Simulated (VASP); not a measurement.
These are LDA (Ceperley-Alder, Perdew-Zunger), VASP's LDA PAW potentials (set 64) (plane waves; VASP 6.6.1) values and carry that method's errors.

VASP ran on this input.

**INCAR**
```
SYSTEM = SnS2
PREC = Accurate
ENCUT = 400
EDIFF = 1E-7
NELM = 100
ALGO = Normal
LREAL = .FALSE.
LASPH = .TRUE.
ISMEAR = 0
SIGMA = 0.05
LMAXMIX = 4
LWAVE = .FALSE.
LCHARG = .FALSE.
LORBIT = 11
ICHARG = 11
```

### KPOINTS
```
k-points along high-symmetry lines
10
Line-mode
Reciprocal
  0.000000   0.000000   0.000000 ! GAMMA
  0.500000  -0.000000   0.000000 ! M

  0.500000  -0.000000   0.000000 ! M
  0.333333   0.333333   0.000000 ! K

  0.333333   0.333333   0.000000 ! K
  0.000000   0.000000   0.000000 ! GAMMA

  0.000000   0.000000   0.000000 ! GAMMA
  0.000000   0.000000   0.500000 ! A

  0.000000   0.000000   0.500000 ! A
  0.500000  -0.000000   0.500000 ! L

  0.500000  -0.000000   0.500000 ! L
  0.333333   0.333333   0.500000 ! H

  0.333333   0.333333   0.500000 ! H
  0.000000   0.000000   0.500000 ! A

  0.500000  -0.000000   0.500000 ! L
  0.500000  -0.000000   0.000000 ! M

  0.333333   0.333333   0.500000 ! H
  0.333333   0.333333   0.000000 ! K
```

### POSCAR
```
SnS2
11.4199570
  0.1589836352  -0.2753677575   0.0000000000
  0.1589836352   0.2753677575   0.0000000000
  0.0000000000   0.0000000000   0.4999999808
Sn S
1 2
Cartesian
  0.1589836352   0.2753677575   0.0000000000
  0.1589836352   0.0917894361   0.1285113593
  0.1589836352  -0.0917894361   0.3714886216
```

POTCAR, in this order: Sn_d S (LDA.64 set). Program: vasp_std. Read from the step before: CHGCAR.

What VASP printed:

**OUTCAR**
```
 ion  position               nearest neighbor table
   1  0.000  0.000  0.000-   2 2.56   3 2.56   3 2.56   2 2.56   3 2.56   2 2.56
   2  0.333  0.667  0.257-   1 2.56   1 2.56   1 2.56
   3  0.667  0.333  0.743-   1 2.56   1 2.56   1 2.56
  LATTYP: Found a hexagonal cell.
 ALAT       =     3.6311727900
 C/A-ratio  =     1.5724887278
 Subroutine PRICEL returns:
 Original cell was already a primitive cell.
 Subroutine GETGRP returns: Found 12 space group operations
The static configuration has the point symmetry D_3d.
The dynamic configuration has the point symmetry D_3d.
 Subroutine INISYM returns: Found 12 space group operations
   k-points           NKPTS =     90   k-points in BZ     NKDIM =     90   number of bands    NBANDS=     17
   number of dos      NEDOS =    301   number of ions     NIONS =      3
   total plane-waves  NPLWV =  23040
   dimension x,y,z NGX =    24 NGY =   24 NGZ =   40
   dimension x,y,z NGXF=    48 NGYF=   48 NGZF=   80
   ions per type =               1   2
   PREC   = accura    normal or accurate (medium, high low for compatibility)
   ISTART =      0    job   : 0-new  1-cont  2-samecut
   ICHARG =     11    charge: 1-file 2-atom 10-const
   ISPIN  =      1    spin polarized calculation?
   LNONCOLLINEAR =      F non collinear calculations
   LSORBIT =      F    spin-orbit coupling
   INIWAV =      1    electr: 0-lowe 1-rand  2-diag
   ENCUT  =  400.0 eV  29.40 Ry    5.42 a.u.   5.92  5.92  9.31*2*pi/ulx,y,z
   NELM   =    100;   NELMIN=  2; NELMDL= -5     # of ELM steps
   EDIFF  = 0.1E-06   stopping-criterion for ELM
   LREAL  =      F    real-space projection
   NLSPLINE    = F    spline interpolate recip. space projectors
   LMAXMIX     =    4 max onsite mixed and CHGCAR
   VOSKOWN=      0    Vosko Wilk Nusair interpolation
   EDIFFG = 0.1E-05   stopping-criterion for IOM
   NSW    =      0    number of steps for IOM
   NBLOCK =      1;   KBLOCK =      1    inner block; outer block
   IBRION =     -1    ionic relax: 0-MD 1-quasi-New 2-CG
   NFREE  =      0    steps in history (QN), initial steepest desc. (CG)
   ISIF   =      2    stress and relaxation
   ISYM   =      2    0-nonsym 1-usesym 2-fastsym
...
```

### OSZICAR
```
       N       E                     dE             d eps       ncg     rms          rms(c)
DAV:   1     0.175918213618E+03    0.17592E+03   -0.11115E+04  3086   0.157E+03
DAV:   2     0.437724606297E+01   -0.17154E+03   -0.16851E+03  3418   0.365E+02
DAV:   3    -0.134632046278E+02   -0.17840E+02   -0.17018E+02  3859   0.113E+02
DAV:   4    -0.140470707677E+02   -0.58387E+00   -0.58283E+00  3860   0.212E+01
DAV:   5    -0.140622826615E+02   -0.15212E-01   -0.15208E-01  4564   0.340E+00
DAV:   6    -0.140626100125E+02   -0.32735E-03   -0.32735E-03  4104   0.411E-01
DAV:   7    -0.140626182511E+02   -0.82386E-05   -0.82386E-05  4745   0.590E-02
DAV:   8    -0.140626183164E+02   -0.65276E-07   -0.65261E-07  4071   0.547E-03
   1 F= -.14062618E+02 E0= -.14062618E+02  d E =-.260663E-13
```

File OUTCAR:
```
 val. band max:        5.1917134186   @ k =   0.0370   0.0370   0.0000

 cond. band min:       6.3200367139   @ k =   0.5000   0.0000   0.3333



 k-point     1 :       0.0000    0.0000    0.0000
  band No.  band energies     occupation
      1     -15.8733      2.00000
      2     -15.8733      2.00000
      3     -15.8226      2.00000
      4     -15.7936      2.00000
      5     -15.7936      2.00000
      6      -8.9365      2.00000
      7      -6.6865      2.00000
      8      -0.8891      2.00000
      9       4.3646      2.00000
     10       4.3647      2.00000
     11       4.6210      2.00000
     12       4.6210      2.00000
     13       5.1816      2.00000
     14       6.8221      0.00000
     15       8.4795      0.00000
     16      10.3694      0.00000
     17      10.3694      0.00000

 k-point     2 :       0.0556    0.0000    0.0000
  band No.  band energies     occupation
      1     -15.8753      2.00000
      2     -15.8712      2.00000
      3     -15.8210      2.00000
      4     -15.7950      2.00000
      5     -15.7934      2.00000
      6      -8.9006      2.00000
      7      -6.6608      2.00000
      8      -0.8736      2.00000
      9       3.9480      2.00000
     10       4.1820      2.00000
     11       4.5117      2.00000
     12       4.7368      2.00000
     13       5.1892      2.00000
     14       7.0848      0.00000
     15       8.6884      0.00000
     16      10.2456      0.00000
     17      10.4358      0.00000

 k-point     3 :       0.1111    0.0000    0.0000
  band No.  band energies     occupation
      1     -15.8817      2.00000
      2     -15.8655      2.00000
      3     -15.8165      2.00000
      4     -15.7989      2.00000
      5     -15.7929      2.00000
      6      -8.7933      2.00000
      7      -6.5868      2.00000
      8      -0.8336      2.00000
      9       3.1807      2.00000
     10       3.8738      2.00000
     11       4.0981      2.00000
     12       4.8571      2.00000
...
```

The density is held fixed in this step, so its total energy and stress have no physical meaning. Unless said otherwise, spin-orbit coupling is left out, though it shifts the bands of the heavy elements here.

The compound is SnS2 in the 1T layered structure. It was relaxed first.
